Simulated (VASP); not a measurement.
# Si (Pm-3n) in VASP: further runs, part 2 of 2

VASP 6.6.1. Earlier steps stand in the parts before.

### 3 Single point, PBE

Contents of INCAR:

```
SYSTEM = Si
PREC     = Accurate       ! precision mode
ENCUT    = 520            ! plane-wave cutoff, eV
EDIFF    = 1E-6           ! SCF threshold, eV
ISMEAR   = -1             ! smearing method
SIGMA    = 0.1            ! smearing width, eV
LREAL    = .FALSE.        ! projectors in reciprocal space
LASPH    = .TRUE.         ! aspherical terms in the spheres
NELM     = 100            ! most SCF steps
ALGO     = Normal         ! electronic algorithm
ISIF     = 2              ! what is computed and relaxed
LWAVE    = .FALSE.        ! write WAVECAR
LCHARG   = .TRUE.         ! write CHGCAR
GGA      = PE             ! functional
LELF     = .TRUE.         ! ELF
LVHAR    = .TRUE.       
NBANDS   = 26             ! bands
```

Contents of KPOINTS:

```
Automatic mesh
0
G
  7 7 7
  0 0 0
```

Contents of POSCAR:

```
Si
1.0
    4.9145149114      0.0000000000      0.0000000000
    0.0000000000      4.9145149114      0.0000000000
    0.0000000000      0.0000000000      4.9145149114
Si
8
Direct
    0.0000000000      0.0000000000      1.0000000000
    0.5000000000      0.5000000000      0.5000000000
    0.2500000000      1.0000000000      0.5000000000
    0.7500000000      0.0000000000      0.5000000000
    0.5000000000      0.2500000000      1.0000000000
    0.5000000000      0.7500000000      0.0000000000
    0.0000000000      0.5000000000      0.2500000000
    0.0000000000      0.5000000000      0.7500000000
```

Potentials or basis: VASP PAW PBE potentials, release 64 (Si).

Run with:

```console
cat potpaw_PBE.64/Si/POTCAR > POTCAR
mpirun -np 1 vasp_std > vasp.out
```

OUTCAR:

```text
SYSTEM = Si
   PREC = Accurate
   ENCUT = 520
   EDIFF = 1E-6
   ISMEAR = -1
   LREAL = .FALSE.
   LASPH = .TRUE.
   NELM = 100
   ISIF = 2
   GGA = PE

 ion  position               nearest neighbor table
   1  0.000  0.000  0.000-   3 2.75   4 2.75   5 2.75   6 2.75   7 2.75   8 2.75   3 2.75   4 2.75
                             7 2.75   8 2.75   5 2.75   6 2.75
   2  0.500  0.500  0.500-   3 2.75   4 2.75   5 2.75   6 2.75   7 2.75   8 2.75   5 2.75   6 2.75
                             3 2.75   4 2.75   7 2.75   8 2.75
   3  0.250  0.000  0.500-   4 2.46   4 2.46   1 2.75   1 2.75   2 2.75   2 2.75   8 3.01   5 3.01
                             5 3.01   6 3.01   6 3.01   7 3.01   8 3.01   7 3.01
   4  0.750  0.000  0.500-   3 2.46   3 2.46   1 2.75   1 2.75   2 2.75   2 2.75   8 3.01   5 3.01
                             5 3.01   6 3.01   6 3.01   7 3.01   8 3.01   7 3.01
   5  0.500  0.250  0.000-   6 2.46   6 2.46   1 2.75   2 2.75   2 2.75   1 2.75   8 3.01   4 3.01
                             3 3.01   4 3.01   3 3.01   7 3.01   7 3.01   8 3.01
   6  0.500  0.750  0.000-   5 2.46   5 2.46   1 2.75   2 2.75   2 2.75   1 2.75   8 3.01   4 3.01
                             3 3.01   4 3.01   3 3.01   7 3.01   7 3.01   8 3.01
   7  0.000  0.500  0.250-   8 2.46   8 2.46   1 2.75   2 2.75   1 2.75   2 2.75   3 3.01   4 3.01
                             5 3.01   3 3.01   4 3.01   6 3.01   5 3.01   6 3.01
   8  0.000  0.500  0.750-   7 2.46   7 2.46   1 2.75   2 2.75   1 2.75   2 2.75   3 3.01   4 3.01
                             5 3.01   3 3.01   4 3.01   6 3.01   5 3.01   6 3.01

  LATTYP: Found a simple cubic cell.
 ALAT       =     4.9145149114

  Lattice vectors:

 A1 = (   4.9145149114,   0.0000000000,   0.0000000000)
 A2 = (   0.0000000000,   4.9145149114,   0.0000000000)
 A3 = (   0.0000000000,   0.0000000000,   4.9145149114)

Analysis of symmetry for initial positions (statically):
=====================================================================
 Subroutine PRICEL returns:
 Original cell was already a primitive cell.

 Routine SETGRP: Setting up the symmetry group for a
 simple cubic supercell.

 Subroutine GETGRP returns: Found 48 space group operations
 (whereof 24 operations were pure point group operations)
 out of a pool of 48 trial point group operations.

The static configuration has the point symmetry T_h .
 The point group associated with its full space group is O_h .

Analysis of symmetry for dynamics (positions and initial velocities):
=====================================================================
 Subroutine PRICEL returns:
 Original cell was already a primitive cell.

 Routine SETGRP: Setting up the symmetry group for a
 simple cubic supercell.

 Subroutine GETGRP returns: Found 48 space group operations
 (whereof 24 operations were pure point group operations)
 out of a pool of 48 trial point group operations.

The dynamic configuration has the point symmetry T_h .
 The point group associated with its full space group is O_h .

 Subroutine INISYM returns: Found 48 space group operations
 (whereof 24 operations are pure point group operations),
 and found     1 'primitive' translations

----------------------------------------------------------------------------------------

                                     Primitive cell

  volume of cell :     118.6976

  direct lattice vectors                    reciprocal lattice vectors
[... 76 lines left out ...]
   k-points           NKPTS =     20   k-points in BZ     NKDIM =     20   number of bands    NBANDS=     26
   number of dos      NEDOS =    301   number of ions     NIONS =      8
   total plane-waves  NPLWV =  64000
   dimension x,y,z NGX =    40 NGY =   40 NGZ =   40
   dimension x,y,z NGXF=    80 NGYF=   80 NGZF=   80
   ions per type =               8
   NGX,Y,Z   is equivalent  to a cutoff of  13.53, 13.53, 13.53 a.u.
   NGXF,Y,Z  is equivalent  to a cutoff of  27.06, 27.06, 27.06 a.u.
 SYSTEM =  Si
   PREC   = accura    normal or accurate (medium, high low for compatibility)
   ISTART =      0    job   : 0-new  1-cont  2-samecut
   ICHARG =      2    charge: 1-file 2-atom 10-const
   ISPIN  =      1    spin polarized calculation?
   LNONCOLLINEAR =      F non collinear calculations
   LSORBIT =      F    spin-orbit coupling
   LASPH  =      T    aspherical Exc in radial PAW
   ENCUT  =  520.0 eV  38.22 Ry    6.18 a.u.   9.14  9.14  9.14*2*pi/ulx,y,z
   NELM   =    100;   NELMIN=  2; NELMDL= -5     # of ELM steps
   EDIFF  = 0.1E-05   stopping-criterion for ELM
   LREAL  =      F    real-space projection
   EDIFFG = 0.1E-04   stopping-criterion for IOM
   NSW    =      0    number of steps for IOM
   IBRION =     -1    ionic relax: 0-MD 1-quasi-New 2-CG
   NFREE  =      0    steps in history (QN), initial steepest desc. (CG)
   ISIF   =      2    stress and relaxation
   ISYM   =      2    0-nonsym 1-usesym 2-fastsym
   POTIM  = 0.5000    time-step for ionic-motion
   TEBEG  =    0.0;   TEEND  =   0.0 temperature during run
   PSTRESS=    0.0 pullay stress
   NELECT =      32.0000    total number of electrons
   NUPDOWN=      -1.0000    fix difference up-down
   EMIN   =  10.00;   EMAX   =-10.00  energy-range for DOS
   EFERMI =   0.00;   METHOD = LEGACY
   ISMEAR =    -1;   SIGMA  =   0.10  broadening in eV -4-tet -1-fermi 0-gaus
   EFERMI_NEDOS =   21; number of points for ismear=-14 and -15
   IALGO  =     38    algorithm
   IMIX   =      4    mixing-type and parameters
     AMIX     =   0.40;   BMIX     =  1.00
     AMIX_MAG =   1.60;   BMIX_MAG =  1.00
  volume/ion in A,a.u.               =      14.84       100.13
  Fermi-wavevector in a.u.,A,eV,Ry     =   1.057574  1.998525 15.217615  1.118463
  Thomas-Fermi vector in A             =   2.192852
   LORBIT       =      0    0 simple, 1 ext, 2 COOP (PROOUT), +10 PAW based schemes
   GGA     = PE    functional components
   LHFCALC =     F    Hartree Fock is set to
   AEXX    =    0.0000 exact exchange contribution
   IVDW    =     0    specifies the selected vdW correction
   LEPSILON=     F    determine dielectric tensor
   LRPA    =     F    only Hartree local field effects (RPA)
 non-spin polarized calculation
  energy-cutoff  :      520.00
  volume of cell :      118.70
 maximum number of plane-waves:      3217
 NGX is ok and might be reduce to    40
   NGX = 19   NGY = 19   NGZ = 19

 number of electron      31.9999999 magnetization

 Free energy of the ion-electron system (eV)
  ---------------------------------------------------
  ext. energy  EPLUGINS =         0.00000000
  ---------------------------------------------------
  free energy    TOTEN  =       -38.69481558 eV

  energy without entropy =      -38.59531141  energy(sigma->0) =      -38.64506350

 E-fermi :   9.8652     XC(G=0): -11.0857

 val. band max:        9.8568458405   @ k =   0.1429   0.1429   0.0000
 cond. band min:       9.9274478330   @ k =   0.2857   0.2857   0.1429
 fundamental gap:      0.0706019925
 Fermi energy:         9.8651673595

 k-point     1 :       0.0000    0.0000    0.0000
  band No.  band energies     occupation
      1      -4.4081      2.00000
      2       0.9805      2.00000
      3       0.9805      2.00000
      4       1.0423      2.00000
      5       2.0795      2.00000
      6       2.0795      2.00000
[... 569 lines left out ...]
     25      12.4664      0.00000
     26      12.7925      0.00000

------------------------ aborting loop because EDIFF is reached ----------------------------------------

  FORCE on cell =-STRESS in cart. coord.  units (eV):
  Direction    XX          YY          ZZ          XY          YZ          ZX
  --------------------------------------------------------------------------------------
  -------------------------------------------------------------------------------------
  Total        0.1003078      0.1003078      0.1003078      0.0000000      0.0000000     -0.0000000
  in kB        1.3539522      1.3539522      1.3539522      0.0000000      0.0000000     -0.0000000
  external PRESSURE =       1.3539522 kB  Pullay stress =       0.0000000 kB

 VOLUME and BASIS-vectors are now :
 -----------------------------------------------------------------------------
  energy-cutoff  :      520.00
  volume of cell :      118.70
      direct lattice vectors                 reciprocal lattice vectors
     4.914514911  0.000000000  0.000000000     0.203478882  0.000000000  0.000000000
     0.000000000  4.914514911  0.000000000     0.000000000  0.203478882  0.000000000
     0.000000000  0.000000000  4.914514911     0.000000000  0.000000000  0.203478882

 POSITION                                       TOTAL-FORCE (eV/Angst)
 -----------------------------------------------------------------------------------
      0.00000      0.00000      0.00000        -0.000000      0.000000     -0.000000
      2.45726      2.45726      2.45726        -0.000000      0.000000     -0.000000
      1.22863      0.00000      2.45726         0.000000     -0.000000      0.000000
      3.68589      0.00000      2.45726        -0.000000      0.000000     -0.000000
      2.45726      1.22863      0.00000        -0.000000      0.000000      0.000000
      2.45726      3.68589      0.00000         0.000000      0.000000     -0.000000
      0.00000      2.45726      1.22863        -0.000000     -0.000000     -0.000000
      0.00000      2.45726      3.68589         0.000000     -0.000000     -0.000000
 -----------------------------------------------------------------------------------
    total drift:                                0.000000      0.000000      0.000000

  FREE ENERGIE OF THE ION-ELECTRON SYSTEM (eV)
  ---------------------------------------------------
  free  energy   TOTEN  =       -38.6948155831 eV

  energy  without entropy=      -38.5953114099  energy(sigma->0) =      -38.64506350
```

Run time: 45 s. Hardware: 1 thread of Intel Xeon Platinum 8259CL at 2.50GHz (Skylake/Cascade Lake), shared host; peak memory 0.23 GiB.

Results:

* Free energy: -38.6948 eV
* Pressure: 0.1 GPa
* Band gap on the k mesh: none (metal or under the smearing width)

### 4 Relaxation of cell and atoms, PBE

This run uses another cell than the first one, of 15.02 Å³/atom, 1.012 times its volume.

Contents of INCAR:

```
  PREC = Accurate
  ENCUT = 600
  EDIFF = 1E-7
  ISMEAR = -1
  SIGMA = 0.1
  LREAL = False
  LASPH = True
  NELM = 100
  ALGO = Normal
  ISIF = 3
  LWAVE = False
  LCHARG = False
  GGA = PE
  IBRION = 2
  NSW = 80
  EDIFFG = -0.01
```

Contents of KPOINTS:

```
Automatic mesh
0
Gamma
  5 5 5
```

Contents of POSCAR:

```
Si
1.0
    4.9341184017      0.0000000000      0.0000000000
    0.0000000000      4.9341184017      0.0000000000
    0.0000000000      0.0000000000      4.9341184017
Si
8
Direct
    0.0000000000      0.0000000000      0.0000000000
    0.5000000000      0.5000000000      0.5000000000
    0.2500000000      0.0000000000      0.5000000000
    0.7500000000      0.0000000000      0.5000000000
    0.5000000000      0.2500000000      0.0000000000
    0.5000000000      0.7500000000      0.0000000000
    0.0000000000      0.5000000000      0.2500000000
    0.0000000000      0.5000000000      0.7500000000
```

Run with:

```console
cat potpaw_PBE.64/Si/POTCAR > POTCAR
mpirun -np 1 vasp_std > vasp.out
```

Wall time 40 s (1 thread of Intel Xeon Platinum 8259CL at 2.50GHz (Skylake/Cascade Lake), shared host); peak memory 0.24 GiB.

Results (log left out):

- Free energy: -38.7861 eV
- Relaxed volume: 14.81 Å³/atom
- Relaxed cell: a = 4.912 Å, b = 4.912 Å, c = 4.912 Å, α = 90.00°, β = 90.00°, γ = 90.00°
- Space group after relaxing (to 0.05 Å): Pm-3n (No. 223)
- Energy gained by relaxing: 0.6 meV/atom
- Ionic steps: 2
- Pressure after relaxing: 0.1 GPa
- Band gap on the k mesh: none (metal or under the smearing width)

Step by step:
```tsv
step	energy change (eV)	largest force (eV/Å)	pressure (GPa)	volume (Å³)
1	0.0000	0.0000	-0.99	120.12
2	-0.0045	0.0000	0.11	118.52
```

Final structure:
```yaml
crystal:
  lattice:
    - [4.91205, 0.00000, 0.00000]
    - [0.00000, 4.91205, 0.00000]
    - [0.00000, 0.00000, 4.91205]
  atoms:
    - { symbol: Si, position: [0.00000, 0.00000, 0.00000] }
    - { symbol: Si, position: [0.50000, 0.50000, 0.50000] }
    - { symbol: Si, position: [0.25000, 0.00000, 0.50000] }
    - { symbol: Si, position: [0.75000, 0.00000, 0.50000] }
    - { symbol: Si, position: [0.50000, 0.25000, 0.00000] }
    - { symbol: Si, position: [0.50000, 0.75000, 0.00000] }
    - { symbol: Si, position: [0.00000, 0.50000, 0.25000] }
    - { symbol: Si, position: [0.00000, 0.50000, 0.75000] }
```

Levels at points of the mesh, in eV from the Fermi level:
| k point | band 14 | band 15 | band 16 | band 17 | band 18 | band 19 |
| --- | --- | --- | --- | --- | --- | --- |
| (0.00, 0.00, 0.00) | -2.09 | -2.09 | -2.09 | -1.45 | -1.45 | -1.45 |

### 5 The runs side by side

| task | cell | k mesh | cutoff (eV) | gap on the mesh (eV) | pressure (GPa) |
| --- | --- | --- | --- | --- | --- |
| single point | Pm-3n, 14.84 Å³/atom | 5 × 5 × 5 | 520 | none | 0.0 |
| single point | Pm-3n, 14.84 Å³/atom | 7 × 7 × 7 | 520 | none | 0.1 |
| relaxation of cell and atoms | relaxed | 5 × 5 × 5 | 600 | none | 0.1 |

Alike in all rows: level PBE; potentials or basis VASP PAW PBE potentials, release 64 (Si); no spin polarisation; smearing fermi-dirac 0.1 eV.

Absolute energies hang on the potentials; compare differences alone.
